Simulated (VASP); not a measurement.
Method: optB88-vdW, VASP's PBE PAW potentials (set 64) (plane waves; VASP).

The input files of a VASP run:

### INCAR
```
! general
SYSTEM  =Mg3Sb2
PREC    =Accurate
ENCUT   =520
LREAL   =.FALSE.
LASPH   =.TRUE.

! electronic loop
EDIFF   =1E-6
NELM    =100
ALGO    =Normal
LMAXMIX =4

! smearing
ISMEAR  =0
SIGMA   =0.05

! functional
GGA     =BO
LUSE_VDW=.TRUE.
AGGAC   =0.0
PARAM1  =0.1833333333
PARAM2  =0.22

! ions
IBRION  =2
NSW     =60
ISIF    =3
EDIFFG  =-0.02

! output
LWAVE   =.FALSE.
LCHARG  =.FALSE.
```

POSCAR:
```
Mg3Sb2
1
    2.2879578769    -3.9628594488    -0.0000000000
    2.2879578769     3.9628594488     0.0000000000
    0.0000000000    -0.0000000000     7.1396533510
Mg Sb
3 2
Direct
  1.0000000000   0.0000000000   0.0000000000
  0.3333330000   0.6666670000   0.6338675359
  0.6666670000   0.3333330000   0.3661324641
  0.3333330000   0.6666670000   0.2244621898
  0.6666670000   0.3333330000   0.7755378102
```

**KPOINTS**
```
Automatic
0
gamma
 5 5 3
```

POTCAR, in this order: Mg Sb (PBE.64 set). Program: vasp_std.

What VASP printed:

**OUTCAR**
```
 ion  position               nearest neighbor table
   1  0.000  0.000  0.000-   4 3.09   5 3.09   5 3.09   4 3.09   5 3.09   4 3.09
   2  0.333  0.667  0.634-   5 2.83   5 2.83   5 2.83   4 2.92   3 3.26   3 3.26   3 3.26
   3  0.667  0.333  0.366-   4 2.83   4 2.83   4 2.83   5 2.92   2 3.26   2 3.26   2 3.26
   4  0.333  0.667  0.224-   3 2.83   3 2.83   3 2.83   2 2.92   1 3.09   1 3.09   1 3.09
   5  0.667  0.333  0.776-   2 2.83   2 2.83   2 2.83   3 2.92   1 3.09   1 3.09   1 3.09
  LATTYP: Found a hexagonal cell.
 ALAT       =     4.5759158927
 C/A-ratio  =     1.5602676094
 Subroutine PRICEL returns:
 Original cell was already a primitive cell.
 Subroutine GETGRP returns: Found 12 space group operations
The static configuration has the point symmetry D_3d.
The dynamic configuration has the point symmetry D_3d.
 Subroutine INISYM returns: Found 12 space group operations
 Subroutine IBZKPT returns following result:
 Found     12 irreducible k-points:

 Following reciprocal coordinates:
            Coordinates               Weight
  0.000000  0.000000  0.000000      1.000000
  0.200000  0.000000  0.000000      6.000000
  0.400000  0.000000  0.000000      6.000000
  0.200000  0.200000  0.000000      6.000000
  0.400000  0.200000  0.000000      6.000000
  0.000000  0.000000  0.333333      2.000000
  0.200000  0.000000  0.333333      6.000000
  0.000000  0.200000  0.333333      6.000000
  0.400000  0.000000  0.333333      6.000000
  0.000000  0.400000  0.333333      6.000000
  0.200000  0.200000  0.333333     12.000000
  0.400000  0.200000  0.333333     12.000000
   k-points           NKPTS =     12   k-points in BZ     NKDIM =     12   number of bands    NBANDS=     12
   number of dos      NEDOS =    301   number of ions     NIONS =      5
   total plane-waves  NPLWV =  69984
   dimension x,y,z NGX =    36 NGY =   36 NGZ =   54
   dimension x,y,z NGXF=    72 NGYF=   72 NGZF=  108
   ions per type =               3   2
   PREC   = accura    normal or accurate (medium, high low for compatibility)
   ISTART =      0    job   : 0-new  1-cont  2-samecut
   ICHARG =      2    charge: 1-file 2-atom 10-const
   ISPIN  =      1    spin polarized calculation?
   LNONCOLLINEAR =      F non collinear calculations
   LSORBIT =      F    spin-orbit coupling
   INIWAV =      1    electr: 0-lowe 1-rand  2-diag
   ENCUT  =  520.0 eV  38.22 Ry    6.18 a.u.   8.51  8.51 13.28*2*pi/ulx,y,z
   NELM   =    100;   NELMIN=  2; NELMDL= -5     # of ELM steps
   EDIFF  = 0.1E-05   stopping-criterion for ELM
   LREAL  =      F    real-space projection
   NLSPLINE    = F    spline interpolate recip. space projectors
   LMAXMIX     =    4 max onsite mixed and CHGCAR
   VOSKOWN=      0    Vosko Wilk Nusair interpolation
   EDIFFG = -.2E-01   stopping-criterion for IOM
   NSW    =     60    number of steps for IOM
   NBLOCK =      1;   KBLOCK =     60    inner block; outer block
   IBRION =      2    ionic relax: 0-MD 1-quasi-New 2-CG
   NFREE  =      1    steps in history (QN), initial steepest desc. (CG)
   ISIF   =      3    stress and relaxation
   ISYM   =      2    0-nonsym 1-usesym 2-fastsym
   TEIN   =    0.0    initial temperature
   TEBEG  =    0.0;   TEEND  =   0.0 temperature during run
   SMASS  =  -3.00    Nose mass-parameter (am)
   PSTRESS=    0.0 pullay stress
   NELECT =      16.0000    total number of electrons
   EFERMI =   0.00;   METHOD = LEGACY
   ISMEAR =     0;   SIGMA  =   0.05  broadening in eV -4-tet -1-fermi 0-gaus
   IALGO  =     38    algorithm
   LDIAG  =      T    sub-space diagonalisation (order eigenvalues)
   IMIX   =      4    mixing-type and parameters
     AMIX     =   0.40;   BMIX     =  1.00
     AMIX_MAG =   1.60;   BMIX_MAG =  1.00
     AMIN     =   0.10
   GGA     = BO    functional components
   VOSKOWN =     0    Vosko Wilk Nusair interpolation
   LHFCALC =     F    Hartree Fock is set to
...
```

**OSZICAR**
```
       N       E                     dE             d eps       ncg     rms          rms(c)
DAV:   1     0.553924283129E+02    0.55392E+02   -0.52304E+03   288   0.101E+03
DAV:   2    -0.271820946335E+01   -0.58111E+02   -0.54444E+02   352   0.137E+02
DAV:   3    -0.676750572723E+01   -0.40493E+01   -0.37777E+01   380   0.373E+01
DAV:   4    -0.684434925538E+01   -0.76844E-01   -0.76788E-01   332   0.557E+00
DAV:   5    -0.684552389430E+01   -0.11746E-02   -0.11744E-02   364   0.858E-01    0.427E+00
DAV:   6    -0.626831292721E+01    0.57721E+00   -0.93143E-01   324   0.460E+00    0.259E+00
DAV:   7    -0.618273203626E+01    0.85581E-01   -0.56835E-01   344   0.379E+00    0.113E+00
DAV:   8    -0.618895933809E+01   -0.62273E-02   -0.27086E-02   316   0.118E+00    0.594E-02
DAV:   9    -0.618886318354E+01    0.96155E-04   -0.10677E-03   356   0.226E-01    0.305E-02
DAV:  10    -0.618892515661E+01   -0.61973E-04   -0.11935E-04   328   0.837E-02    0.117E-02
DAV:  11    -0.618893874994E+01   -0.13593E-04   -0.25489E-05   328   0.389E-02    0.105E-02
DAV:  12    -0.618893890055E+01   -0.15061E-06   -0.29598E-06   320   0.119E-02
   1 F= -.61889389E+01 E0= -.61884988E+01  d E =-.618894E+01
       N       E                     dE             d eps       ncg     rms          rms(c)
DAV:   1    -0.621055855681E+01   -0.21620E-01   -0.25223E-01   328   0.257E+00    0.413E-01
DAV:   2    -0.620102252453E+01    0.95360E-02   -0.17624E-02   316   0.758E-01    0.236E-01
DAV:   3    -0.619868407968E+01    0.23384E-02   -0.84978E-03   320   0.421E-01    0.625E-02
DAV:   4    -0.619858341458E+01    0.10067E-03   -0.23685E-04   340   0.109E-01    0.572E-02
DAV:   5    -0.619851696880E+01    0.66446E-04   -0.62284E-05   344   0.530E-02    0.825E-03
DAV:   6    -0.619851498890E+01    0.19799E-05   -0.14817E-05   332   0.206E-02    0.303E-03
DAV:   7    -0.619851517114E+01   -0.18224E-06   -0.45133E-07   200   0.536E-03
   2 F= -.61985152E+01 E0= -.61981214E+01  d E =-.957627E-02
       N       E                     dE             d eps       ncg     rms          rms(c)
DAV:   1    -0.619862639585E+01   -0.11141E-03   -0.14986E-03   336   0.200E-01    0.320E-02
DAV:   2    -0.619856910628E+01    0.57290E-04   -0.10517E-04   320   0.583E-02    0.181E-02
DAV:   3    -0.619855429126E+01    0.14815E-04   -0.48985E-05   336   0.320E-02    0.488E-03
DAV:   4    -0.619855321007E+01    0.10812E-05   -0.12741E-06   212   0.828E-03    0.406E-03
DAV:   5    -0.619855221028E+01    0.99979E-06   -0.41082E-07   172   0.499E-03
   3 F= -.61985522E+01 E0= -.61981599E+01  d E =-.961331E-02
       N       E                     dE             d eps       ncg     rms          rms(c)
DAV:   1    -0.620054249041E+01   -0.19893E-02   -0.30267E-02   328   0.104E+00    0.688E-02
DAV:   2    -0.620038347658E+01    0.15901E-03   -0.10886E-03   308   0.204E-01    0.411E-02
DAV:   3    -0.620025323296E+01    0.13024E-03   -0.34432E-04   356   0.981E-02    0.556E-03
DAV:   4    -0.620025520825E+01   -0.19753E-05   -0.19044E-05   316   0.269E-02    0.413E-03
DAV:   5    -0.620025536240E+01   -0.15414E-06   -0.33273E-07   180   0.462E-03
   4 F= -.62002554E+01 E0= -.62000087E+01  d E =-.170315E-02
       N       E                     dE             d eps       ncg     rms          rms(c)
DAV:   1    -0.620151250084E+01   -0.12573E-02   -0.37227E-02   328   0.115E+00    0.770E-02
DAV:   2    -0.620130619808E+01    0.20630E-03   -0.13535E-03   308   0.227E-01    0.463E-02
DAV:   3    -0.620113749735E+01    0.16870E-03   -0.45095E-04   352   0.112E-01    0.615E-03
DAV:   4    -0.620114015397E+01   -0.26566E-05   -0.24913E-05   316   0.307E-02    0.474E-03
DAV:   5    -0.620114033592E+01   -0.18194E-06   -0.37340E-07   200   0.499E-03
   5 F= -.62011403E+01 E0= -.62010168E+01  d E =-.258813E-02
       N       E                     dE             d eps       ncg     rms          rms(c)
DAV:   1    -0.620122624827E+01   -0.86094E-04   -0.33618E-03   328   0.345E-01    0.233E-02
DAV:   2    -0.620120735209E+01    0.18896E-04   -0.12350E-04   312   0.684E-02    0.141E-02
DAV:   3    -0.620119209518E+01    0.15257E-04   -0.42259E-05   352   0.342E-02    0.191E-03
DAV:   4    -0.620119238894E+01   -0.29376E-06   -0.23072E-06   256   0.939E-03
   6 F= -.62011924E+01 E0= -.62010956E+01  d E =-.264018E-02
       N       E                     dE             d eps       ncg     rms          rms(c)
DAV:   1    -0.620154909973E+01   -0.35700E-03   -0.81056E-03   300   0.574E-01    0.221E-02
DAV:   2    -0.620155371020E+01   -0.46105E-05   -0.39568E-04   352   0.131E-01    0.117E-02
DAV:   3    -0.620154510575E+01    0.86045E-05   -0.27236E-05   332   0.328E-02    0.444E-03
DAV:   4    -0.620154474418E+01    0.36157E-06   -0.43494E-06   316   0.133E-02
   7 F= -.62015447E+01 E0= -.62014530E+01  d E =-.352355E-03
       N       E                     dE             d eps       ncg     rms          rms(c)
DAV:   1    -0.620164560034E+01   -0.10049E-03   -0.42967E-03   296   0.418E-01    0.165E-02
DAV:   2    -0.620164877956E+01   -0.31792E-05   -0.21059E-04   360   0.958E-02    0.846E-03
DAV:   3    -0.620164434911E+01    0.44305E-05   -0.14286E-05   332   0.239E-02    0.317E-03
DAV:   4    -0.620164414267E+01    0.20644E-06   -0.22951E-06   272   0.969E-03
   8 F= -.62016441E+01 E0= -.62015560E+01  d E =-.451754E-03
```

### OUTCAR
```
------------------------ aborting loop because EDIFF is reached ----------------------------------------
  FORCE on cell =-STRESS in cart. coord.  units (eV):
  Direction    XX          YY          ZZ          XY          YZ          ZX
  --------------------------------------------------------------------------------------
  Total        0.0055836      0.0055836      0.0030173      0.0000000      0.0000000      0.0000000
  in kB        0.0676488      0.0676488      0.0365565      0.0000000      0.0000000      0.0000000
  external PRESSURE =       0.0572847 kB  Pullay stress =       0.0000000 kB
  volume of cell :      132.24
      direct lattice vectors                 reciprocal lattice vectors
     2.291237860 -3.968540547  0.000000000     0.218222651 -0.125990901  0.000000000
     2.291237860  3.968540547 -0.000000000     0.218222651  0.125990901  0.000000000
    -0.000000000 -0.000000000  7.271658754     0.000000000  0.000000000  0.137520205
 POSITION                                       TOTAL-FORCE (eV/Angst)
 -----------------------------------------------------------------------------------
      2.29124      3.96854     -0.00000         0.000000      0.000000      0.000000
      2.29124      1.32285      4.59944         0.000000      0.000000     -0.011638
      2.29124     -1.32285      2.67222        -0.000000     -0.000000      0.011638
      2.29124      1.32285      1.65133        -0.000000      0.000000     -0.004727
      2.29124     -1.32285      5.62033        -0.000000     -0.000000      0.004727
 -----------------------------------------------------------------------------------
    total drift:                               -0.000000     -0.000000      0.000000
  FREE ENERGIE OF THE ION-ELECTRON SYSTEM (eV)
  ---------------------------------------------------
  free  energy   TOTEN  =        -6.2016441427 eV

  energy  without entropy=       -6.2014678023  energy(sigma->0) =       -6.20155597

 reached required accuracy - stopping structural energy minimisation
```
(Selected blocks of OUTCAR.)

**CONTCAR**
```
Mg3Sb2
   1.00000000000000
     2.2912378602118380   -3.9685405472075845    0.0000000000000000
     2.2912378602118380    3.9685405472075845   -0.0000000000000000
    -0.0000000000000000   -0.0000000000000000    7.2716587535801693
  Mg              Sb
     3     2
Direct
     0.0000000000000000    1.0000000000000000    0.0000000000000000
     0.3333330000000032    0.6666669999999968    0.6325152911107392
     0.6666669999999968    0.3333330000000032    0.3674847088892607
     0.3333330000000032    0.6666669999999968    0.2270917473349237
     0.6666669999999968    0.3333330000000032    0.7729082526650763
```

Energy and stress use the plane-wave basis of the starting cell.

The compound is Mg3Sb2 in the a-la2o3 structure. This run relaxes it. Symmetry was kept, so distortions that lower it aren't found. The start is the result of an earlier pass.
